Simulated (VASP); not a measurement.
# KTeO3 (Pm-3m) in VASP: relaxation of cell and atoms with r2SCAN

Aim: the relaxation of cell and atoms of KTeO3 with r2SCAN.

All numbers are computed with VASP 6.6.1; they aren't measurements. Logs are shortened: lines on timing, memory, paths and dates and some standing lists are left out, and cuts for length are marked.

### Step 1. The cell of the first run

The structure is cubic, space group Pm-3m (No. 221). The conventional cell has a = 4.077 Å, b = 4.077 Å, c = 4.077 Å, α = 90.00°, β = 90.00°, γ = 90.00°. K (site symmetry m-3m) has 12 O at 2.88 Å and 8 Te at 3.53 Å within 3.8 Å. Te (site symmetry m-3m) has 6 O at 2.04 Å within 2.7 Å. O (site symmetry 4/mmm) has 2 Te at 2.04 Å within 2.7 Å.

### Step 2. Relaxation of cell and atoms, r2SCAN

Input file POSCAR:

```
KTeO3
1.0
    4.0771657293      0.0000000000      0.0000000000
    0.0000000000      4.0771657293      0.0000000000
    0.0000000000      0.0000000000      4.0771657293
K Te O
1 1 3
Direct
    0.0000000000      0.0000000000      0.0000000000
    0.5000000000      0.5000000000      0.5000000000
    0.5000000000      0.5000000000      0.0000000000
    0.0000000000      0.5000000000      0.5000000000
    0.5000000000      0.0000000000      0.5000000000
```

Input file INCAR.step1:

```
SYSTEM = KTeO3
  PREC = Accurate
  ENCUT = 600
  ISMEAR = -1
  SIGMA = 0.05
  LREAL = .FALSE.
  LASPH = .TRUE.
  NELM = 60
  GGA = PE
  ALGO = Normal
  EDIFF = 1E-4
  LWAVE = .TRUE.
  LCHARG = .FALSE.
```

Input file INCAR.step2:

```
SYSTEM = KTeO3
  PREC = Accurate
  ENCUT = 600
  EDIFF = 1E-6
  ISMEAR = -1
  SIGMA = 0.05
  LREAL = .FALSE.
  LASPH = .TRUE.
  NELM = 60
  ALGO = Normal
  ISIF = 3
  LWAVE = .FALSE.
  LCHARG = .FALSE.
  METAGGA = R2SCAN
  LMIXTAU = .TRUE.
  IBRION = 2
  NSW = 60
  EDIFFG = -0.01
  ISTART = 1
```

Input file KPOINTS:

```
Automatic mesh
0
G
  6 6 6
  0 0 0
```

Potentials or basis: VASP PAW PBE potentials, release 64 (K_sv, Te, O).

Launch:

```bash
$ cat potpaw_PBE.64/K_sv/POTCAR potpaw_PBE.64/Te/POTCAR potpaw_PBE.64/O/POTCAR > POTCAR
$ cp INCAR.step1 INCAR
$ mpirun -np 1 vasp_std > vasp.out
$ cp INCAR.step2 INCAR
$ mpirun -np 1 vasp_std > vasp.out
```

OUTCAR:

```text
SYSTEM = KTeO3
   PREC = Accurate
   ENCUT = 600
   EDIFF = 1E-6
   ISMEAR = -1
   LREAL = .FALSE.
   LASPH = .TRUE.
   NELM = 60
   ISIF = 3
   METAGGA = R2SCAN
   IBRION = 2
   NSW = 60
   EDIFFG = -0.01
   ISTART = 1

 ion  position               nearest neighbor table
   1  0.000  0.000  0.000-   3 2.88   4 2.88   5 2.88   4 2.88   5 2.88   3 2.88   4 2.88   4 2.88
                             3 2.88   5 2.88   5 2.88   3 2.88   2 3.53   2 3.53   2 3.53   2 3.53
   2  0.500  0.500  0.500-   3 2.04   4 2.04   5 2.04   3 2.04   5 2.04   4 2.04   1 3.53   1 3.53
                             1 3.53   1 3.53   1 3.53   1 3.53   1 3.53   1 3.53
   3  0.500  0.500  0.000-   2 2.04   2 2.04   1 2.88   1 2.88   1 2.88   1 2.88
   4  0.000  0.500  0.500-   2 2.04   2 2.04   1 2.88   1 2.88   1 2.88   1 2.88
   5  0.500  0.000  0.500-   2 2.04   2 2.04   1 2.88   1 2.88   1 2.88   1 2.88

  LATTYP: Found a simple cubic cell.
 ALAT       =     4.0771657293

  Lattice vectors:

 A1 = (   4.0771657293,   0.0000000000,   0.0000000000)
 A2 = (   0.0000000000,   4.0771657293,   0.0000000000)
 A3 = (   0.0000000000,   0.0000000000,   4.0771657293)

Analysis of symmetry for initial positions (statically):
=====================================================================
 Subroutine PRICEL returns:
 Original cell was already a primitive cell.

 Routine SETGRP: Setting up the symmetry group for a
 simple cubic supercell.

 Subroutine GETGRP returns: Found 48 space group operations
 (whereof 48 operations were pure point group operations)
 out of a pool of 48 trial point group operations.

The static configuration has the point symmetry O_h .

Analysis of symmetry for dynamics (positions and initial velocities):
=====================================================================
 Subroutine PRICEL returns:
 Original cell was already a primitive cell.

 Routine SETGRP: Setting up the symmetry group for a
 simple cubic supercell.

 Subroutine GETGRP returns: Found 48 space group operations
 (whereof 48 operations were pure point group operations)
 out of a pool of 48 trial point group operations.

The dynamic configuration has the point symmetry O_h .

 Subroutine INISYM returns: Found 48 space group operations
 (whereof 48 operations are pure point group operations),
 and found     1 'primitive' translations
[... 80 lines left out ...]
   total plane-waves  NPLWV =  46656
   dimension x,y,z NGX =    36 NGY =   36 NGZ =   36
   dimension x,y,z NGXF=    72 NGYF=   72 NGZF=   72
   ions per type =               1   1   3
   NGX,Y,Z   is equivalent  to a cutoff of  14.68, 14.68, 14.68 a.u.
   NGXF,Y,Z  is equivalent  to a cutoff of  29.36, 29.36, 29.36 a.u.
 SYSTEM =  KTeO3
   PREC   = accura    normal or accurate (medium, high low for compatibility)
   ISTART =      1    job   : 0-new  1-cont  2-samecut
   ICHARG =      0    charge: 1-file 2-atom 10-const
   ISPIN  =      1    spin polarized calculation?
   LNONCOLLINEAR =      F non collinear calculations
   LSORBIT =      F    spin-orbit coupling
   LASPH  =      T    aspherical Exc in radial PAW
   ENCUT  =  600.0 eV  44.10 Ry    6.64 a.u.   8.14  8.14  8.14*2*pi/ulx,y,z
   NELM   =     60;   NELMIN=  2; NELMDL=  0     # of ELM steps
   EDIFF  = 0.1E-05   stopping-criterion for ELM
   LREAL  =      F    real-space projection
   EDIFFG = -.1E-01   stopping-criterion for IOM
   NSW    =     60    number of steps for IOM
   IBRION =      2    ionic relax: 0-MD 1-quasi-New 2-CG
   NFREE  =      1    steps in history (QN), initial steepest desc. (CG)
   ISIF   =      3    stress and relaxation
   ISYM   =      2    0-nonsym 1-usesym 2-fastsym
   POTIM  = 0.5000    time-step for ionic-motion
   TEBEG  =    0.0;   TEEND  =   0.0 temperature during run
   PSTRESS=    0.0 pullay stress
   NELECT =      33.0000    total number of electrons
   NUPDOWN=      -1.0000    fix difference up-down
   EMIN   =  10.00;   EMAX   =-10.00  energy-range for DOS
   EFERMI =   0.00;   METHOD = LEGACY
   ISMEAR =    -1;   SIGMA  =   0.05  broadening in eV -4-tet -1-fermi 0-gaus
   EFERMI_NEDOS =   21; number of points for ismear=-14 and -15
   IALGO  =     38    algorithm
   IMIX   =      4    mixing-type and parameters
     AMIX     =   0.40;   BMIX     =  1.00
     AMIX_MAG =   1.60;   BMIX_MAG =  1.00
  volume/ion in A,a.u.               =      13.56        91.47
  Fermi-wavevector in a.u.,A,eV,Ry     =   1.287917  2.433810 22.568384  1.658729
  Thomas-Fermi vector in A             =   2.419902
   LORBIT       =      0    0 simple, 1 ext, 2 COOP (PROOUT), +10 PAW based schemes
   METAGGA = R2SCAN    functional components
   LHFCALC =     F    Hartree Fock is set to
   AEXX    =    0.0000 exact exchange contribution
   IVDW    =     0    specifies the selected vdW correction
   LEPSILON=     F    determine dielectric tensor
   LRPA    =     F    only Hartree local field effects (RPA)
 conjugate gradient relaxation of ions
 non-spin polarized calculation
  energy-cutoff  :      600.00
  volume of cell :       67.78
 maximum number of plane-waves:      2301
 NGX is ok and might be reduce to    36
   NGX = 17   NGY = 17   NGZ = 17

--------------------------------------- Ionic step        1  -------------------------------------------

 number of electron      32.9999989 magnetization

 Free energy of the ion-electron system (eV)
  ---------------------------------------------------
  ext. energy  EPLUGINS =         0.00000000
  ---------------------------------------------------
  free energy    TOTEN  =       -56.19583482 eV

  energy without entropy =      -56.18427786  energy(sigma->0) =      -56.19005634

------------------------ aborting loop because EDIFF is reached ----------------------------------------

  FORCE on cell =-STRESS in cart. coord.  units (eV):
  Direction    XX          YY          ZZ          XY          YZ          ZX
  --------------------------------------------------------------------------------------
  -------------------------------------------------------------------------------------
  Total       -0.2874979     -0.2874979     -0.2874979     -0.0000000      0.0000000      0.0000000
  in kB       -6.7962621     -6.7962621     -6.7962621     -0.0000000      0.0000000      0.0000000
  external PRESSURE =      -6.7962621 kB  Pullay stress =       0.0000000 kB
[... 65 lines left out ...]
--------------------------------------- Ionic step        3  -------------------------------------------

 number of electron      32.9999989 magnetization

 Free energy of the ion-electron system (eV)
  ---------------------------------------------------
  ext. energy  EPLUGINS =         0.00000000
  ---------------------------------------------------
  free energy    TOTEN  =       -56.19651330 eV

  energy without entropy =      -56.18496952  energy(sigma->0) =      -56.19074141

 E-fermi :   4.9391     XC(G=0): -11.0353

 val. band max:        4.9113259369   @ k =   0.3333   0.3333   0.1667
 cond. band min:       5.1421515758   @ k =   0.5000   0.1667   0.0000
 fundamental gap:      0.2308256389
 Fermi energy:         4.9390746089

 k-point     1 :       0.0000    0.0000    0.0000
  band No.  band energies     occupation
      1     -25.1685      2.00000
      2     -16.9909      2.00000
      3     -14.0375      2.00000
      4     -14.0375      2.00000
      5      -7.9796      2.00000
      6      -7.9796      2.00000
[... 481 lines left out ...]
  FREE ENERGIE OF THE ION-ELECTRON SYSTEM (eV)
  ---------------------------------------------------
  free  energy   TOTEN  =       -56.1965132997 eV

  energy  without entropy=      -56.1849695242  energy(sigma->0) =      -56.19074141

 reached required accuracy - stopping structural energy minimisation
```

OSZICAR.step1:

```text
N       E                     dE             d eps       ncg     rms          rms(c)
DAV:   1     0.265832408986E+03    0.26583E+03   -0.18665E+04   800   0.176E+03
DAV:   2    -0.139477377543E+02   -0.27978E+03   -0.27219E+03  1128   0.387E+02
DAV:   3    -0.298912170966E+02   -0.15943E+02   -0.15555E+02   948   0.897E+01
DAV:   4    -0.303675607541E+02   -0.47634E+00   -0.47454E+00  1376   0.144E+01
DAV:   5    -0.303707888952E+02   -0.32281E-02   -0.32272E-02   948   0.106E+00    0.269E+01
DAV:   6    -0.252761428776E+02    0.50946E+01   -0.21861E+01   884   0.308E+01    0.142E+01
DAV:   7    -0.252069582064E+02    0.69185E-01   -0.11656E+00   980   0.754E+00    0.163E+01
DAV:   8    -0.251940103348E+02    0.12948E-01   -0.21783E-02  1028   0.105E+00    0.143E+01
DAV:   9    -0.251670816734E+02    0.26929E-01   -0.87631E-02   924   0.251E+00    0.222E+00
DAV:  10    -0.251676208566E+02   -0.53918E-03   -0.48186E-03   920   0.432E-01    0.184E+00
DAV:  11    -0.251676395271E+02   -0.18670E-04   -0.43264E-04   900   0.164E-01
   1 F= -.25167640E+02 E0= -.25161732E+02  d E =-.118159E-01
```

Run time: 4 min. Hardware: 1 thread of AMD EPYC 9R45 (Zen 5), shared host; peak memory 0.22 GiB.

What came out:

```yaml
Free_energy: -56.1965 eV
Relaxed_volume: 13.49 Å³/atom
Relaxed_cell: a = 4.071 Å, b = 4.071 Å, c = 4.071 Å, α = 90.00°, β = 90.00°, γ = 90.00°
Space_group_after_relaxing_to_0.1_Å: Pm-3m (No. 221)
Energy_gained_by_relaxing: 0.1 meV/atom
Ionic_steps: 3
Pressure_after_relaxing: -0.1 GPa
Band_gap_on_the_k_mesh: zero (an odd number of electrons rules out a gap without spin polarisation)
```

Step by step:
```
step  energy change (eV)  largest force (eV/Å)  pressure (GPa)  volume (Å³)
   1              0.0000                0.0000           -0.68        67.78
   2             -0.0003                0.0000            0.53        67.21
   3             -0.0007                0.0000           -0.05        67.46
```

Final structure:
```
K Te O
1.0
     4.07085    0.00000    0.00000
     0.00000    4.07085    0.00000
     0.00000    0.00000    4.07085
K Te O
1 1 3
Direct
  0.00000 0.00000 0.00000
  0.50000 0.50000 0.50000
  0.50000 0.50000 0.00000
  0.00000 0.50000 0.50000
  0.50000 0.00000 0.50000
```

Caveat: the PAW data sets were made with another functional, which shifts forces and pressure a little; spin-orbit coupling is left out, which moves the levels of the heavy elements; an odd number of electrons without spin polarisation forces a metal; a magnetic or distorted state may lie lower.

The gap in the log of VASP goes by the Fermi energy; the results here count the filled bands.